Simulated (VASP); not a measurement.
# NbW (Fm-3m) in VASP: further runs

Runs on NbW. Level: PBE. Tasks: single point, relaxation of cell and atoms.

Program: VASP 6.6.1. These are calculated values, not measurements. Logs are shortened: lines on timing, memory, paths and dates and some standing lists are left out, and cuts for length are marked.

### 1 The cell of the first run

Symmetry: Fm-3m, No. 225, cubic system. The conventional cell has a = 5.359 Å, b = 5.359 Å, c = 5.359 Å, α = 90.00°, β = 90.00°, γ = 90.00°. Nb (site symmetry m-3m) has 6 W at 2.68 Å within 3.5 Å. Within 3.5 Å of W (site symmetry m-3m) lie 6 Nb at 2.68 Å.

The cell is a made-up structure, not a measured phase.

### 2 Single point, PBE

INCAR reads:

```
PREC = Accurate
ENCUT = 520
EDIFF = 1E-6
ISMEAR = 0
SIGMA = 0.1
LREAL = False
LASPH = True
NELM = 100
ALGO = Normal
ISIF = 2
LWAVE = False
LCHARG = False
GGA = PE
NBANDS = 20
```

KPOINTS reads:

```
regular mesh
0
Gamma
  18 18 18
```

POSCAR reads:

```
NbW
1.0
    0.0000000000      2.6793406565      2.6793406565
    2.6793406565      0.0000000000      2.6793406565
    2.6793406565      2.6793406565      0.0000000000
Nb W
1 1
Direct
    0.0000000000      0.0000000000      0.0000000000
    0.5000000000      0.5000000000      0.5000000000
```

Potentials or basis: VASP PAW PBE potentials, release 64 (Nb_sv, W_sv).

Command:

```bash
cat potpaw_PBE.64/Nb_sv/POTCAR potpaw_PBE.64/W_sv/POTCAR > POTCAR
mpirun -np 1 vasp_std > vasp.out
```

OUTCAR:

```text
PREC = Accurate
   ENCUT = 520
   EDIFF = 1E-6
   ISMEAR = 0
   LREAL = False
   LASPH = True
   NELM = 100
   ISIF = 2
   GGA = PE

 ion  position               nearest neighbor table
   1  0.000  0.000  0.000-   2 2.68   2 2.68   2 2.68   2 2.68   2 2.68   2 2.68
   2  0.500  0.500  0.500-   1 2.68   1 2.68   1 2.68   1 2.68   1 2.68   1 2.68

  LATTYP: Found a face centered cubic cell.
 ALAT       =     5.3586813130

  Lattice vectors:

 A1 = (   0.0000000000,   2.6793406565,   2.6793406565)
 A2 = (   2.6793406565,   0.0000000000,   2.6793406565)
 A3 = (   2.6793406565,   2.6793406565,   0.0000000000)

Analysis of symmetry for initial positions (statically):
=====================================================================
 Subroutine PRICEL returns:
 Original cell was already a primitive cell.

 Routine SETGRP: Setting up the symmetry group for a
 face centered cubic supercell.

 Subroutine GETGRP returns: Found 48 space group operations
 (whereof 48 operations were pure point group operations)
 out of a pool of 48 trial point group operations.

The static configuration has the point symmetry O_h .

Analysis of symmetry for dynamics (positions and initial velocities):
=====================================================================
 Subroutine PRICEL returns:
 Original cell was already a primitive cell.

 Routine SETGRP: Setting up the symmetry group for a
 face centered cubic supercell.

 Subroutine GETGRP returns: Found 48 space group operations
 (whereof 48 operations were pure point group operations)
 out of a pool of 48 trial point group operations.

The dynamic configuration has the point symmetry O_h .

 Subroutine INISYM returns: Found 48 space group operations
 (whereof 48 operations are pure point group operations),
 and found     1 'primitive' translations

----------------------------------------------------------------------------------------

                                     Primitive cell

  volume of cell :      38.4693

  direct lattice vectors                    reciprocal lattice vectors
     0.000000000  2.679340656  2.679340656    -0.186613075  0.186613075  0.186613075
     2.679340656  0.000000000  2.679340656     0.186613075 -0.186613075  0.186613075
     2.679340656  2.679340656  0.000000000     0.186613075  0.186613075 -0.186613075

  length of vectors
     3.789159895  3.789159895  3.789159895     0.323223328  0.323223328  0.323223328

  position of ions in fractional coordinates (direct lattice)
     0.000000000  0.000000000  0.000000000
     0.500000000  0.500000000  0.500000000

  ion indices of the primitive-cell ions
   primitive index   ion index
                 1           1
                 2           2

----------------------------------------------------------------------------------------

 KPOINTS: regular mesh

Automatic generation of k-mesh.
 Grid dimensions read from file:
 generate k-points for:   18   18   18

 Generating k-lattice:

  Cartesian coordinates                     Fractional coordinates (reciprocal lattice)
    -0.010367393  0.010367393  0.010367393     0.055555556  0.000000000  0.000000000
     0.010367393 -0.010367393  0.010367393     0.000000000  0.055555556  0.000000000
     0.010367393  0.010367393 -0.010367393     0.000000000  0.000000000  0.055555556

  Length of vectors
     0.017956852  0.017956852  0.017956852

  Shift w.r.t. Gamma in fractional coordinates (k-lattice)
     0.000000000  0.000000000  0.000000000

 Subroutine IBZKPT returns following result:
 ===========================================

 Found    195 irreducible k-points:

 Following reciprocal coordinates:
            Coordinates               Weight
  0.000000  0.000000  0.000000      1.000000
  0.055556  0.000000  0.000000      8.000000
  0.111111  0.000000  0.000000      8.000000
  0.166667  0.000000  0.000000      8.000000
  0.222222  0.000000  0.000000      8.000000
  0.277778  0.000000  0.000000      8.000000
[... 16 lines left out ...]
 -0.277778  0.055556  0.000000     24.000000
 -0.222222  0.055556  0.000000     24.000000
 [... further k-points ...]
   k-points           NKPTS =    195   k-points in BZ     NKDIM =    195   number of bands    NBANDS=     20
   number of dos      NEDOS =    301   number of ions     NIONS =      2
   total plane-waves  NPLWV =  21952
   dimension x,y,z NGX =    28 NGY =   28 NGZ =   28
   dimension x,y,z NGXF=    56 NGYF=   56 NGZF=   56
   ions per type =               1   1
   NGX,Y,Z   is equivalent  to a cutoff of  12.28, 12.28, 12.28 a.u.
   NGXF,Y,Z  is equivalent  to a cutoff of  24.57, 24.57, 24.57 a.u.
 SYSTEM =  unknown system
   PREC   = accura    normal or accurate (medium, high low for compatibility)
   ISTART =      0    job   : 0-new  1-cont  2-samecut
   ICHARG =      2    charge: 1-file 2-atom 10-const
   ISPIN  =      1    spin polarized calculation?
   LNONCOLLINEAR =      F non collinear calculations
   LSORBIT =      F    spin-orbit coupling
   LASPH  =      T    aspherical Exc in radial PAW
   ENCUT  =  520.0 eV  38.22 Ry    6.18 a.u.   7.05  7.05  7.05*2*pi/ulx,y,z
   NELM   =    100;   NELMIN=  2; NELMDL= -5     # of ELM steps
   EDIFF  = 0.1E-05   stopping-criterion for ELM
   LREAL  =      F    real-space projection
   EDIFFG = 0.1E-04   stopping-criterion for IOM
   NSW    =      0    number of steps for IOM
   IBRION =     -1    ionic relax: 0-MD 1-quasi-New 2-CG
   NFREE  =      0    steps in history (QN), initial steepest desc. (CG)
   ISIF   =      2    stress and relaxation
   ISYM   =      2    0-nonsym 1-usesym 2-fastsym
   POTIM  = 0.5000    time-step for ionic-motion
   TEBEG  =    0.0;   TEEND  =   0.0 temperature during run
   PSTRESS=    0.0 pullay stress
   NELECT =      27.0000    total number of electrons
   NUPDOWN=      -1.0000    fix difference up-down
   EMIN   =  10.00;   EMAX   =-10.00  energy-range for DOS
   EFERMI =   0.00;   METHOD = LEGACY
   ISMEAR =     0;   SIGMA  =   0.10  broadening in eV -4-tet -1-fermi 0-gaus
   EFERMI_NEDOS =   21; number of points for ismear=-14 and -15
   IALGO  =     38    algorithm
   IMIX   =      4    mixing-type and parameters
     AMIX     =   0.40;   BMIX     =  1.00
     AMIX_MAG =   1.60;   BMIX_MAG =  1.00
  volume/ion in A,a.u.               =      19.23       129.80
  Fermi-wavevector in a.u.,A,eV,Ry     =   1.454872  2.749310 28.798811  2.116653
  Thomas-Fermi vector in A             =   2.571972
   LORBIT       =      0    0 simple, 1 ext, 2 COOP (PROOUT), +10 PAW based schemes
   GGA     = PE    functional components
   LHFCALC =     F    Hartree Fock is set to
   AEXX    =    0.0000 exact exchange contribution
   IVDW    =     0    specifies the selected vdW correction
   LEPSILON=     F    determine dielectric tensor
   LRPA    =     F    only Hartree local field effects (RPA)
 non-spin polarized calculation
 Gauss-broadening in eV      SIGMA  =   0.10
  energy-cutoff  :      520.00
  volume of cell :       38.47
 maximum number of plane-waves:      1056
   NGX = 15   NGY = 15   NGZ = 15

 number of electron      27.0000002 magnetization

 Free energy of the ion-electron system (eV)
  ---------------------------------------------------
  ext. energy  EPLUGINS =         0.00000000
  ---------------------------------------------------
  free energy    TOTEN  =       -20.81275519 eV

  energy without entropy =      -20.80642114  energy(sigma->0) =      -20.80958817

 E-fermi :   9.4507     XC(G=0): -12.2413

 val. band max:        9.4460555098   @ k =   0.4444   0.2778   0.0556
 cond. band min:       9.4593937032   @ k =   0.4444   0.4444   0.0000
 fundamental gap:      0.0133381934
 Fermi energy:         9.4506817262

 k-point     1 :       0.0000    0.0000    0.0000
  band No.  band energies     occupation
      1     -64.1894      2.00000
      2     -45.0947      2.00000
      3     -28.4408      2.00000
      4     -28.4408      2.00000
      5     -28.4408      2.00000
      6     -21.1250      2.00000
[... 12 lines left out ...]
     19      17.0549      0.00000
     20      17.0549      0.00000

 k-point     2 :       0.0556    0.0000    0.0000
  band No.  band energies     occupation
      1     -64.1893      2.00000
      2     -45.0946      2.00000
      3     -28.4413      2.00000
      4     -28.4405      2.00000
      5     -28.4405      2.00000
      6     -21.1301      2.00000
[... 12 lines left out ...]
     19      16.7733      0.00000
     20      17.0779      0.00000

 k-point     3 :       0.1111    0.0000    0.0000
  band No.  band energies     occupation
      1     -64.1891      2.00000
      2     -45.0945      2.00000
      3     -28.4426      2.00000
      4     -28.4398      2.00000
      5     -28.4398      2.00000
      6     -21.1451      2.00000
[... 12 lines left out ...]
     19      16.0886      0.00000
     20      17.4466      0.00000

 k-point     4 :       0.1667    0.0000    0.0000
  band No.  band energies     occupation
      1     -64.1888      2.00000
      2     -45.0943      2.00000
      3     -28.4447      2.00000
      4     -28.4388      2.00000
      5     -28.4388      2.00000
      6     -21.1679      2.00000
[... 12 lines left out ...]
     19      15.2270      0.00000
     20      17.9962      0.00000

 k-point     5 :       0.2222    0.0000    0.0000
  band No.  band energies     occupation
      1     -64.1884      2.00000
      2     -45.0941      2.00000
      3     -28.4472      2.00000
      4     -28.4374      2.00000
      5     -28.4374      2.00000
      6     -21.1956      2.00000
[... 12 lines left out ...]
     19      14.3113      0.00000
     20      17.4511      0.00000
[... 353 lines left out ...]
      6     -21.2784      2.00000
[... 12 lines left out ...]
     19      11.9067      0.00000
     20      13.7362      0.00000

 k-point    22 :      -0.3333    0.0556    0.0000
  band No.  band energies     occupation
      1     -64.1876      2.00000
      2     -45.0935      2.00000
      3     -28.4552      2.00000
      4     -28.4388      2.00000
      5     -28.4317      2.00000
      6     -21.2609      2.00000
[... 12 lines left out ...]
     19      12.5358      0.00000
     20      14.7689      0.00000

 k-point    23 :      -0.2778    0.0556    0.0000
  band No.  band energies     occupation
      1     -64.1879      2.00000
      2     -45.0937      2.00000
      3     -28.4530      2.00000
      4     -28.4397      2.00000
      5     -28.4322      2.00000
      6     -21.2376      2.00000
[... 12 lines left out ...]
     19      13.3621      0.00000
     20      15.9809      0.00000

 k-point    24 :      -0.2222    0.0556    0.0000
  band No.  band energies     occupation
      1     -64.1883      2.00000
      2     -45.0939      2.00000
      3     -28.4504      2.00000
      4     -28.4403      2.00000
      5     -28.4334      2.00000
      6     -21.2110      2.00000
[... 12 lines left out ...]
     19      14.2679      0.00000
     20      17.2750      0.00000

 [... further k-points ...]

------------------------ aborting loop because EDIFF is reached ----------------------------------------

  FORCE on cell =-STRESS in cart. coord.  units (eV):
  Direction    XX          YY          ZZ          XY          YZ          ZX
  --------------------------------------------------------------------------------------
  -------------------------------------------------------------------------------------
  Total       -0.0019131     -0.0019131     -0.0019131     -0.0000000     -0.0000000      0.0000000
  in kB       -0.0796789     -0.0796789     -0.0796789     -0.0000000     -0.0000000      0.0000000
  external PRESSURE =      -0.0796789 kB  Pullay stress =       0.0000000 kB

 VOLUME and BASIS-vectors are now :
 -----------------------------------------------------------------------------
  energy-cutoff  :      520.00
  volume of cell :       38.47
      direct lattice vectors                 reciprocal lattice vectors
     0.000000000  2.679340656  2.679340656    -0.186613075  0.186613075  0.186613075
     2.679340656  0.000000000  2.679340656     0.186613075 -0.186613075  0.186613075
     2.679340656  2.679340656  0.000000000     0.186613075  0.186613075 -0.186613075

 POSITION                                       TOTAL-FORCE (eV/Angst)
 -----------------------------------------------------------------------------------
      0.00000      0.00000      0.00000        -0.000000      0.000000      0.000000
      2.67934      2.67934      2.67934         0.000000     -0.000000     -0.000000
 -----------------------------------------------------------------------------------
    total drift:                                0.000000      0.000000      0.000000

  FREE ENERGIE OF THE ION-ELECTRON SYSTEM (eV)
  ---------------------------------------------------
  free  energy   TOTEN  =       -20.8127551925 eV

  energy  without entropy=      -20.8064211431  energy(sigma->0) =      -20.80958817
```

Wall time 1.8 min (1 thread of Intel Xeon Platinum 8259CL at 2.50GHz (Skylake/Cascade Lake), shared host); peak memory 0.28 GiB.

What came out:

```yaml
Free_energy: -20.8128 eV
Pressure: 0.0 GPa
Band_gap_on_the_k_mesh: zero (an odd number of electrons leaves a band half filled)
```

Levels at points of the mesh, in eV from the Fermi level:
```
           k point  band 10  band 11  band 12  band 13  band 14  band 15  band 16  band 17  band 18  band 19
(0.00, 0.00, 0.00)    -3.42    -3.42    -3.04    -3.04    -3.04     4.98     4.98     4.98     7.50     7.60
(0.50, 0.00, 0.00)    -2.88    -0.56    -0.56    -0.27    -0.27     1.03     1.03     1.64     1.64     1.84
(0.50, 0.50, 0.00)    -3.76    -2.50    -1.79     0.04     1.38     1.38     2.35     2.35     5.34     5.36
```

Caveat: spin-orbit coupling is left out, which moves the levels of the heavy elements.

### 3 Relaxation of cell and atoms, PBE

This run uses another cell than the first one, of 19.10 Å³/atom.

INCAR reads:

```
SYSTEM = NbW
PREC = Accurate ; ENCUT = 600
EDIFF = 1E-7 ; ISMEAR = 0
SIGMA = 0.1 ; LREAL = .False.
LASPH = .True. ; NELM = 100
ALGO = Normal ; ISIF = 3
LWAVE = .False. ; LCHARG = .False.
GGA = PE ; IBRION = 2
NSW = 100 ; EDIFFG = -0.01
```

KPOINTS reads:

```
Automatic mesh
0
Gamma
  18 18 18
  0 0 0
```

POSCAR reads:

```
NbW
1.0
    0.0000000000      2.6732835600      2.6732835600
    2.6732835600      0.0000000000      2.6732835600
    2.6732835600      2.6732835600      0.0000000000
Nb W
1 1
Direct
    0.0000000000      0.0000000000      0.0000000000
    0.5000000000      0.5000000000      0.5000000000
```

Potentials or basis: VASP PAW PBE potentials, release 64 (Nb_sv, W_sv).

Command:

```bash
cat potpaw_PBE.64/Nb_sv/POTCAR potpaw_PBE.64/W_sv/POTCAR > POTCAR
mpirun -np 1 vasp_std > vasp.out
```

Wall time 7 min (1 thread of Intel Xeon Platinum 8259CL at 2.50GHz (Skylake/Cascade Lake), shared host); peak memory 0.31 GiB.

The run converged. Its results:

```yaml
Free_energy: -20.8128 eV
Relaxed_volume: 19.25 Å³/atom
Relaxed_cell: a = 3.790 Å, b = 3.790 Å, c = 3.790 Å, α = 60.00°, β = 60.00°, γ = 60.00°
Space_group_after_relaxing_to_0.1_Å: Fm-3m (No. 225)
Energy_gained_by_relaxing: 0.5 meV/atom
Ionic_steps: 3
Pressure_after_relaxing: 0.0 GPa
Band_gap_on_the_k_mesh: zero (an odd number of electrons leaves a band half filled)
```

The path:
| step | energy change (eV) | largest force (eV/Å) | pressure (GPa) | volume (Å³) |
| --- | --- | --- | --- | --- |
| 1 | 0.0000 | 0.0000 | 1.27 | 38.21 |
| 2 | 0.0031 | 0.0000 | -2.38 | 39.05 |
| 3 | -0.0011 | 0.0000 | 0.00 | 38.49 |

Final structure:
```yaml
crystal:
  lattice:
    - [0.00000, 2.67984, 2.67984]
    - [2.67984, 0.00000, 2.67984]
    - [2.67984, 2.67984, 0.00000]
  atoms:
    - { symbol: Nb, position: [0.00000, 0.00000, 0.00000] }
    - { symbol: W, position: [0.50000, 0.50000, 0.50000] }
```

Levels at points of the mesh, in eV from the Fermi level:
| k point | band 12 | band 13 | band 14 | band 15 | band 16 | band 17 |
| --- | --- | --- | --- | --- | --- | --- |
| (0.00, 0.00, 0.00) | -3.03 | -3.03 | -3.03 | 4.98 | 4.98 | 4.98 |
| (0.50, 0.00, 0.00) | -0.56 | -0.27 | -0.27 | 1.03 | 1.03 | 1.64 |
| (0.50, 0.50, 0.00) | -1.79 | 0.04 | 1.38 | 1.38 | 2.35 | 2.35 |

Caveat: spin-orbit coupling is left out, which moves the levels of the heavy elements.

### 4 Single point, PBE

This run uses another cell than the first one, of 19.10 Å³/atom.

INCAR reads:

```
PREC     = Accurate       # precision mode
ENCUT    = 520            # plane-wave cutoff, eV
EDIFF    = 1E-7           # SCF threshold, eV
ISMEAR   = 0              # smearing method
SIGMA    = 0.1            # smearing width, eV
LREAL    = False          # projectors in reciprocal space
LASPH    = True           # aspherical terms in the spheres
NELM     = 100            # most SCF steps
ALGO     = Normal         # electronic algorithm
ISIF     = 2              # what is computed and relaxed
LWAVE    = False          # write WAVECAR
LCHARG   = False          # write CHGCAR
GGA      = PE             # functional
NBANDS   = 20             # bands
```

KPOINTS reads:

```
Automatic mesh
0
Gamma
  6 6 6
```

POSCAR is that of step 3.

Command:

```bash
cat potpaw_PBE.64/Nb_sv/POTCAR potpaw_PBE.64/W_sv/POTCAR > POTCAR
mpirun -np 1 vasp_std > vasp.out
```

Run time: 15 s. Hardware: 1 thread of Intel Xeon Platinum 8259CL at 2.50GHz (Skylake/Cascade Lake), shared host; peak memory 0.16 GiB.

Results (log left out):

| Item | Value |
| --- | --- |
| Free energy | -20.7847 eV |
| Pressure | 1.1 GPa |
| Band gap on the k mesh | zero (an odd number of electrons leaves a band half filled) |

Levels at points of the mesh, in eV from the Fermi level:
| k point | band 11 | band 12 | band 13 | band 14 | band 15 | band 16 | band 17 | band 18 |
| --- | --- | --- | --- | --- | --- | --- | --- | --- |
| (0.00, 0.00, 0.00) | -3.40 | -3.02 | -3.02 | -3.02 | 5.08 | 5.08 | 5.08 | 7.53 |
| (0.50, 0.00, 0.00) | -0.52 | -0.52 | -0.22 | -0.22 | 1.09 | 1.09 | 1.71 | 1.71 |
| (0.50, 0.50, 0.00) | -2.47 | -1.74 | 0.09 | 1.43 | 1.43 | 2.42 | 2.42 | 5.44 |

Caveat: spin-orbit coupling is left out, which moves the levels of the heavy elements.

### 5 Single point, PBE

INCAR reads:

```
SYSTEM = NbW
PREC = Accurate
ENCUT = 520
EDIFF = 1E-7
ISMEAR = -5
SIGMA = 0.1
LREAL = .False.
LASPH = .True.
NELM = 100
ALGO = Normal
ISIF = 2
LWAVE = .False.
LCHARG = .False.
GGA = PE
NBANDS = 20
```

KPOINTS reads:

```
regular mesh
0
Gamma
  18 18 18
  0 0 0
```

POSCAR reads:

```
NbW
1.0
    0.0000000000      2.6793406565      2.6793406565
    2.6793406565      0.0000000000      2.6793406565
    2.6793406565      2.6793406565      0.0000000000
Nb W
1 1
Direct
    0.0000000000      0.0000000000      0.0000000000
    0.5000000000      0.5000000000      0.5000000000
```

Command:

```bash
cat potpaw_PBE.64/Nb_sv/POTCAR potpaw_PBE.64/W_sv/POTCAR > POTCAR
mpirun -np 1 vasp_std > vasp.out
```

It took 2.1 min on 1 thread of Intel Xeon Platinum 8259CL at 2.50GHz (Skylake/Cascade Lake), shared host; peak memory 0.28 GiB.

It converged, with:

```yaml
Free_energy: -20.8097 eV
Pressure: 0.3 GPa
Band_gap_on_the_k_mesh: zero (an odd number of electrons leaves a band half filled)
```

Levels at points of the mesh, in eV from the Fermi level:
```
           k point  band 11  band 12  band 13  band 14  band 15  band 16  band 17  band 18
(0.00, 0.00, 0.00)    -3.39    -3.01    -3.01    -3.01     5.01     5.01     5.01     7.53
(0.50, 0.00, 0.00)    -0.53    -0.53    -0.24    -0.24     1.07     1.07     1.67     1.67
(0.50, 0.50, 0.00)    -2.47    -1.76     0.07     1.41     1.41     2.38     2.38     5.37
```

Caveat: spin-orbit coupling is left out, which moves the levels of the heavy elements; tetrahedron occupations give inexact forces and stress in metals.

### 6 The runs side by side

| task | cell | k mesh | cutoff (eV) | smearing | gap on the mesh (eV) | pressure (GPa) |
| --- | --- | --- | --- | --- | --- | --- |
| single point | a = 3.789 Å, angles 60.0°, 2 atoms | 18 × 18 × 18 | 520 | gaussian 0.1 eV | none | 0.0 |
| relaxation of cell and atoms | relaxed from a = 3.781 Å, angles 60.0°, 2 atoms | 18 × 18 × 18 | 600 | gaussian 0.1 eV | none | 0.0 |
| single point | a = 3.781 Å, angles 60.0°, 2 atoms | 6 × 6 × 6 | 520 | gaussian 0.1 eV | none | 1.1 |
| single point | a = 3.789 Å, angles 60.0°, 2 atoms | 18 × 18 × 18 | 520 | tetrahedron | none | 0.3 |

Alike in all rows: level PBE; potentials or basis VASP PAW PBE potentials, release 64 (Nb_sv, W_sv); no spin polarisation.

Caveats: spin-orbit coupling is left out, which moves the levels of the heavy elements; tetrahedron occupations give inexact forces and stress in metals (at least some runs).

Absolute energies hang on the potentials; compare differences alone.
